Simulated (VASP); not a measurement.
All values below come from PBE GGA, VASP's PBE PAW potentials (set 64) (plane waves; VASP).

The input files of a VASP run:

### POSCAR
```
Mg2Si
1
    0.0000000000     3.1750000000     3.1750000000
    3.1750000000     0.0000000000     3.1750000000
    3.1750000000     3.1750000000     0.0000000000
Mg Si
2 1
Direct
  0.2500000000   0.2500000000   0.2500000000
  0.7500000000   0.7500000000   0.7500000000
  0.0000000000   0.0000000000   0.0000000000
```

INCAR:
```
# general
SYSTEM = Mg2Si
PREC   = Accurate
ENCUT  = 520
LREAL  = F
LASPH  = T

# electronic loop
EDIFF  = 1E-6
NELM   = 100
ALGO   = Normal

# smearing
ISMEAR = 0
SIGMA  = 0.05

# functional
GGA    = PE

# ions
IBRION = 2
NSW    = 60
ISIF   = 3
EDIFFG = -0.02

# output
LWAVE  = F
LCHARG = F
```

**KPOINTS**
```
Automatic
0
G
 6 6 6
```

POTCAR, in this order: Mg Si (PBE.64 set). Program: vasp_std.

The run wrote:

File OUTCAR:
```
 ion  position               nearest neighbor table
   1  0.250  0.250  0.250-   3 2.75   3 2.75   3 2.75   3 2.75   2 3.17   2 3.17   2 3.17   2 3.17
                             2 3.17   2 3.17
   2  0.750  0.750  0.750-   3 2.75   3 2.75   3 2.75   3 2.75   1 3.17   1 3.17   1 3.17   1 3.17
                             1 3.17   1 3.17
   3  0.000  0.000  0.000-   2 2.75   2 2.75   2 2.75   1 2.75   1 2.75   1 2.75   2 2.75   1 2.75
  LATTYP: Found a face centered cubic cell.
 ALAT       =     6.3500000000
 Subroutine PRICEL returns:
 Original cell was already a primitive cell.
 Subroutine GETGRP returns: Found 48 space group operations
The static configuration has the point symmetry O_h .
The dynamic configuration has the point symmetry O_h .
 Subroutine INISYM returns: Found 48 space group operations
 Subroutine IBZKPT returns following result:
 Found     16 irreducible k-points:

 Following reciprocal coordinates:
            Coordinates               Weight
  0.000000  0.000000  0.000000      1.000000
  0.166667  0.000000  0.000000      8.000000
  0.333333  0.000000  0.000000      8.000000
  0.500000  0.000000  0.000000      4.000000
  0.166667  0.166667  0.000000      6.000000
  0.333333  0.166667  0.000000     24.000000
...
```

**OSZICAR**
```
       N       E                     dE             d eps       ncg     rms          rms(c)
DAV:   1     0.436512577325E+01    0.43651E+01   -0.27144E+03   256   0.714E+02
DAV:   2    -0.914282439389E+01   -0.13508E+02   -0.13117E+02   344   0.641E+01
DAV:   3    -0.945780177494E+01   -0.31498E+00   -0.31498E+00   328   0.105E+01
DAV:   4    -0.945938696113E+01   -0.15852E-02   -0.15852E-02   416   0.958E-01
DAV:   5    -0.945938938647E+01   -0.24253E-05   -0.24252E-05   312   0.291E-02    0.352E+00
DAV:   6    -0.896521789569E+01    0.49417E+00   -0.12355E+00   264   0.464E+00    0.198E+00
DAV:   7    -0.889558936528E+01    0.69629E-01   -0.40401E-01   328   0.286E+00    0.920E-01
DAV:   8    -0.889552459063E+01    0.64775E-04   -0.11069E-02   296   0.778E-01    0.229E-01
DAV:   9    -0.889552332834E+01    0.12623E-05   -0.14852E-04   384   0.921E-02    0.158E-01
DAV:  10    -0.889560771897E+01   -0.84391E-04   -0.18462E-04   280   0.809E-02    0.639E-02
DAV:  11    -0.889560298629E+01    0.47327E-05   -0.67326E-06   328   0.142E-02    0.350E-02
DAV:  12    -0.889560138083E+01    0.16055E-05   -0.11591E-05   272   0.161E-02    0.439E-03
DAV:  13    -0.889560146999E+01   -0.89158E-07   -0.39344E-07   160   0.405E-03
   1 F= -.88956015E+01 E0= -.88955944E+01  d E =-.889560E+01
       N       E                     dE             d eps       ncg     rms          rms(c)
DAV:   1    -0.889592481511E+01   -0.32343E-03   -0.35425E-03   304   0.332E-01    0.500E-02
DAV:   2    -0.889581613768E+01    0.10868E-03   -0.29883E-04   272   0.830E-02    0.257E-02
DAV:   3    -0.889579492236E+01    0.21215E-04   -0.95687E-05   304   0.438E-02    0.572E-03
DAV:   4    -0.889579292784E+01    0.19945E-05   -0.22062E-06   272   0.111E-02    0.389E-03
DAV:   5    -0.889579148060E+01    0.14472E-05   -0.15865E-07   136   0.363E-03    0.114E-03
DAV:   6    -0.889579153044E+01   -0.49843E-07   -0.12909E-08   128   0.101E-03
   2 F= -.88957915E+01 E0= -.88957858E+01  d E =-.190060E-03
```

### OUTCAR
```
------------------------ aborting loop because EDIFF is reached ----------------------------------------
  FORCE on cell =-STRESS in cart. coord.  units (eV):
  Direction    XX          YY          ZZ          XY          YZ          ZX
  --------------------------------------------------------------------------------------
  Total       -0.0072661     -0.0072661     -0.0072661      0.0000000      0.0000000      0.0000000
  in kB       -0.1810432     -0.1810432     -0.1810432      0.0000000      0.0000000      0.0000000
  external PRESSURE =      -0.1810432 kB  Pullay stress =       0.0000000 kB
  volume of cell :       64.30
      direct lattice vectors                 reciprocal lattice vectors
    -0.000000000  3.179797514  3.179797514    -0.157242717  0.157242717  0.157242717
     3.179797514 -0.000000000  3.179797514     0.157242717 -0.157242717  0.157242717
     3.179797514  3.179797514  0.000000000     0.157242717  0.157242717 -0.157242717
  FREE ENERGIE OF THE ION-ELECTRON SYSTEM (eV)
  ---------------------------------------------------
  free  energy   TOTEN  =        -8.8957915304 eV

  energy  without entropy=       -8.8957801360  energy(sigma->0) =       -8.89578583

 reached required accuracy - stopping structural energy minimisation
```
(Selected blocks of OUTCAR.)

**CONTCAR**
```
Mg2Si
   1.00000000000000
    -0.0000000000000000    3.1797975135756862    3.1797975135756862
     3.1797975135756862   -0.0000000000000000    3.1797975135756862
     3.1797975135756862    3.1797975135756862    0.0000000000000000
  Mg              Si
     2     1
Direct
     0.2500000000000000    0.2500000000000000    0.2500000000000000
     0.7500000000000000    0.7500000000000000    0.7500000000000000
     1.0000000000000000    0.0000000000000000    0.0000000000000000
```

**OUTCAR**
```
 val. band max:        3.5794106038   @ k =   0.0000   0.0000   0.0000

 cond. band min:       3.7850989420   @ k =   0.5000   0.5000   0.0000


 Fermi energy:         3.6822547701

 k-point     1 :       0.0000    0.0000    0.0000
  band No.  band energies     occupation
      1      -5.5152      2.00000
      2       3.5794      1.99637
      3       3.5794      1.99637
      4       3.5794      1.99637
      5       5.4305      0.00000
      6       6.1356      0.00000
      7       6.1356      0.00000
      8       6.1356      0.00000

 k-point     2 :       0.1667    0.0000    0.0000
  band No.  band energies     occupation
      1      -5.2691      2.00000
      2       1.8772      2.00000
      3       3.3327      2.00000
      4       3.3327      2.00000
      5       5.4861      0.00000
      6       6.5384      0.00000
      7       6.5384      0.00000
      8       7.3775      0.00000

 k-point     3 :       0.3333    0.0000    0.0000
  band No.  band energies     occupation
      1      -4.6132      2.00000
      2      -0.1626      2.00000
      3       3.0016      2.00000
      4       3.0016      2.00000
      5       5.0024      0.00000
      6       6.3873      0.00000
      7       6.3873      0.00000
      8       8.7788      0.00000

 k-point     4 :       0.5000    0.0000    0.0000
  band No.  band energies     occupation
      1      -4.0958      2.00000
      2      -1.1675      2.00000
      3       2.8789      2.00000
      4       2.8789      2.00000
      5       4.8202      0.00000
      6       6.1253      0.00000
      7       6.1253      0.00000
      8       8.5760      0.00000

 k-point     5 :       0.1667    0.1667    0.0000
  band No.  band energies     occupation
      1      -5.1863      2.00000
      2       2.1149      2.00000
      3       2.8160      2.00000
      4       2.8160      2.00000
      5       5.3362      0.00000
      6       6.3202      0.00000
      7       7.3487      0.00000
...
```

The compound is Mg2Si in the antifluorite structure. This run relaxes it. Symmetry was kept, so distortions that lower it aren't found. The start is the result of an earlier pass.
